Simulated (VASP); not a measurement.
Method: r2SCAN meta-GGA, VASP's PBE PAW potentials (set 64) (plane waves; VASP 6.6.1).

A VASP calculation is set up with these files.

**INCAR**
```
SYSTEM=HfN
PREC=Accurate; ENCUT=600; LREAL=.False.
LASPH=.True.
EDIFF=1E-7; NELM=100; ALGO=Normal
LMAXMIX=6; LMIXTAU=.True.
ISMEAR=1; SIGMA=0.1
METAGGA=R2SCAN
IBRION=2; NSW=40; ISIF=3
EDIFFG=-0.01; PSTRESS=20
LWAVE=.False.; LCHARG=.False.
```

POSCAR:
```
HfN
1
    0.0000000000     2.2509031161     2.2509031161
    2.2509031161    -0.0000000000     2.2509031161
    2.2509031161     2.2509031161     0.0000000000
Hf N
1 1
Direct
  0.0000000000   0.0000000000   0.0000000000
  0.5000000000   0.5000000000   0.5000000000
```

KPOINTS:
```
Automatic mesh
0
Gamma
14 14 14
0 0 0
```

POTCAR, in this order: Hf_pv N (PBE.64 set). Program: vasp_std.

Unless said otherwise, spin-orbit coupling is left out, though it shifts the bands of the heavy elements here.

Task: What does the run give for the energy per atom (σ→0), pressure, band gap (on the k-mesh)?

Result: 
```yaml
energy per atom (σ→0): -29.116 eV/atom
band gap (on the k-mesh): none (metal, semimetal or under 0.01 eV)
pressure: 1.91 GPa
```

File OSZICAR:
```
...
DAV:  16    -0.582315019145E+02    0.67552E-04   -0.25085E-05  2447   0.701E-02    0.115E-01
DAV:  17    -0.582315875839E+02   -0.85669E-04   -0.89848E-05  2702   0.102E-01    0.257E-02
DAV:  18    -0.582315830931E+02    0.44908E-05   -0.15732E-06  2602   0.166E-02    0.150E-02
DAV:  19    -0.582315842857E+02   -0.11926E-05   -0.10119E-06  2492   0.980E-03    0.464E-03
DAV:  20    -0.582315842369E+02    0.48778E-07   -0.18545E-06  2861   0.107E-02    0.339E-03
DAV:  21    -0.582315847548E+02   -0.51792E-06   -0.25694E-07  2493   0.446E-03    0.115E-03
DAV:  22    -0.582315847803E+02   -0.25448E-07   -0.16158E-08  1309   0.117E-03
   1 F= -.57946864E+02 E0= -.57946790E+02  d E =-.579469E+02
```

The compound is HfN in the rock salt structure. It was relaxed first under an external pressure of 2 GPa. With PSTRESS set, F and E0 in the last line of OSZICAR include the pressure–volume term, which the energy per atom above leaves out. The electron count is odd and the run is not spin-polarised, which forces a metal.
